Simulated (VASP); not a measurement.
Computed with PBEsol GGA, VASP's PBE PAW potentials (set 64) (plane waves; VASP).

A VASP calculation is set up with these files.

INCAR:
```
# general
SYSTEM  = BAs
PREC    = Accurate
ENCUT   = 600
LREAL   = .FALSE.
LASPH   = .TRUE.

# electronic loop
EDIFF   = 1E-7
NELM    = 100
ALGO    = Normal
LMAXMIX = 4

# smearing
ISMEAR  = 0
SIGMA   = 0.05

# functional
GGA     = PS

# ions
ISIF    = 2

# output
LWAVE   = .FALSE.
LCHARG  = .FALSE.
```

**POSCAR**
```
BAs
3.3782780
  0.0000000000   0.7071067933   0.7071067933
  0.7071067933   0.0000000000   0.7071067933
  0.7071067933   0.7071067933   0.0000000000
B As
1 1
Cart
 -0.0000000000  -0.0000000000  -0.0296008796
  0.3535533967   0.3535533967   0.3535533967
```

### KPOINTS
```
Automatic mesh
0
Gamma
10 10 10
0 0 0
```

POTCAR, in this order: B As (PBE.64 set). Program: vasp_std.

The resulting files:

### OSZICAR
```
       N       E                     dE             d eps       ncg     rms          rms(c)
DAV:   1     0.147728940493E+02    0.14773E+02   -0.41690E+03  2744   0.976E+02
DAV:   2    -0.123664344522E+02   -0.27139E+02   -0.26346E+02  4088   0.114E+02
DAV:   3    -0.127323289073E+02   -0.36589E+00   -0.36589E+00  3208   0.179E+01
DAV:   4    -0.127328915373E+02   -0.56263E-03   -0.56263E-03  4112   0.750E-01
DAV:   5    -0.127328917164E+02   -0.17904E-06   -0.17914E-06  3168   0.990E-03    0.486E+00
DAV:   6    -0.121994219861E+02    0.53347E+00   -0.16067E+00  2776   0.643E+00    0.245E+00
DAV:   7    -0.121314676217E+02    0.67954E-01   -0.19671E-01  3920   0.265E+00    0.913E-01
DAV:   8    -0.121219489482E+02    0.95187E-02   -0.21003E-02  3000   0.955E-01    0.110E-01
DAV:   9    -0.121220734813E+02   -0.12453E-03   -0.49216E-04  3632   0.186E-01    0.592E-02
DAV:  10    -0.121221382778E+02   -0.64796E-04   -0.13749E-04  2960   0.807E-02    0.141E-02
DAV:  11    -0.121221406811E+02   -0.24033E-05   -0.37333E-06  4264   0.170E-02    0.123E-02
DAV:  12    -0.121221403552E+02    0.32593E-06   -0.12266E-06  2952   0.691E-03    0.141E-03
DAV:  13    -0.121221403723E+02   -0.17129E-07   -0.23425E-08  1408   0.158E-03
   1 F= -.12122140E+02 E0= -.12122140E+02  d E =-.155000E-07
```

**OUTCAR**
```
------------------------ aborting loop because EDIFF is reached ----------------------------------------
  FORCE on cell =-STRESS in cart. coord.  units (eV):
  Direction    XX          YY          ZZ          XY          YZ          ZX
  --------------------------------------------------------------------------------------
  Total        0.1633331      0.1633331      0.0081880     -0.7606903      0.0000000      0.0000000
  in kB        9.5987235      9.5987235      0.4811901    -44.7040951      0.0000000      0.0000000
  external PRESSURE =       6.5595457 kB  Pullay stress =       0.0000000 kB
  volume of cell :       27.26
      direct lattice vectors                 reciprocal lattice vectors
     0.000000000  2.388803323  2.388803323    -0.209309823  0.209309823  0.209309823
     2.388803323  0.000000000  2.388803323     0.209309823 -0.209309823  0.209309823
     2.388803323  2.388803323  0.000000000     0.209309823  0.209309823 -0.209309823
 POSITION                                       TOTAL-FORCE (eV/Angst)
 -----------------------------------------------------------------------------------
      2.38880      2.38880      4.67761         0.000000      0.000000      1.643353
      1.19440      1.19440      1.19440        -0.000000     -0.000000     -1.643353
 -----------------------------------------------------------------------------------
    total drift:                                0.000000      0.000000      0.000010
  FREE ENERGIE OF THE ION-ELECTRON SYSTEM (eV)
  ---------------------------------------------------
  free  energy   TOTEN  =       -12.1221403723 eV

  energy  without entropy=      -12.1221403568  energy(sigma->0) =      -12.12214036
```
(Selected blocks of OUTCAR.)

The compound is BAs in the zinc blende structure. This cell was strained or had an atom moved on purpose.
